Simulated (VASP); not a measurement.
Crystal: VBi2ClO4.

```
O V Cl Bi
1.0
     3.78206    0.00000    0.00000
     0.00000    3.78206    0.00000
     0.00000    0.00000    8.68877
O V Cl Bi
4 1 1 2
Direct
  0.50000 0.00000 0.83900
  0.00000 0.50000 0.83900
  0.50000 0.00000 0.16100
  0.00000 0.50000 0.16100
  0.00000 0.00000 0.00000
  0.00000 0.00000 0.50000
  0.50000 0.50000 0.71510
  0.50000 0.50000 0.28490
```

The cell was built by a generator and needn't be a form met in nature.

| Quantity | Value |
| --- | --- |
| Program | VASP 6.6.1 |
| Task | relaxation of cell and atoms |
| Functional | PBEsol |
| Potentials or basis | VASP PAW PBE potentials, release 64 (O, V_sv, Cl, Bi_d) |
| Cutoff | 600 eV |
| k mesh | 8 × 8 × 4 |
| Occupations | gaussian, width 0.0742 eV |
| Spin | no spin polarisation |

At the start: pressure -5.5 GPa; volume 15.54 Å³/atom.

**Question.** Where does the relaxation end?

**Answer.** Over 17 steps the energy falls by 136.1 meV/atom and the volume is 14.63 Å³/atom (-5.8 %); space group P4/mmm (No. 123, to 0.05 Å).

Step by step:
| step | energy change (eV) | largest force (eV/Å) | pressure (GPa) | volume (Å³) |
| --- | --- | --- | --- | --- |
| 1 | 0.0000 | 2.1125 | -5.50 | 124.28 |
| 2 | -0.8603 | 0.8357 | -1.19 | 114.93 |
| 3 | -0.9216 | 0.8332 | 1.34 | 111.79 |
| 4 | -0.9222 | 0.7970 | 1.10 | 112.05 |
| 5 | -0.9980 | 0.4360 | 0.88 | 113.08 |
| 6 | -1.0311 | 0.0677 | 0.79 | 114.34 |
| 7 | -1.0760 | 0.0959 | -0.61 | 116.52 |
| 8 | -1.0809 | 0.1387 | -1.25 | 117.63 |
| 9 | -1.0770 | 0.3211 | 1.82 | 115.93 |
| 10 | -1.0868 | 0.1318 | 0.06 | 116.89 |
| 11 | -1.0886 | 0.0702 | 0.10 | 116.73 |
| 12 | -1.0888 | 0.0427 | 0.09 | 116.76 |
| 13 | -1.0890 | 0.0234 | 0.00 | 116.92 |
| 14 | -1.0890 | 0.0160 | -0.03 | 116.98 |
| 15 | -1.0891 | 0.0202 | 0.08 | 116.97 |
| 16 | -1.0891 | 0.0126 | 0.06 | 116.97 |
| 17 | -1.0891 | 0.0098 | 0.01 | 117.04 |

Final structure:
```
O V Cl Bi
1.0
     3.67567    0.00000    0.00000
     0.00000    3.67567    0.00000
     0.00000    0.00000    8.66307
O V Cl Bi
4 1 1 2
Direct
  0.50000 0.00000 0.86457
  0.00000 0.50000 0.86457
  0.50000 0.00000 0.13543
  0.00000 0.50000 0.13543
  0.00000 0.00000 0.00000
  0.00000 0.00000 0.50000
  0.50000 0.50000 0.72531
  0.50000 0.50000 0.27469
```

Caveat: the PAW data sets were made with another functional, which shifts forces and pressure a little; the run has no spin polarisation.

Time and hardware: the PBEsol cell relaxation behind this (8 atoms in its input) took 36 min of wall time on one MPI rank of Intel Xeon 6975P-C (Granite Rapids). Launch command: `mpirun -np 1 vasp_std > vasp.out`. The host was shared with other jobs, which can slow a run.
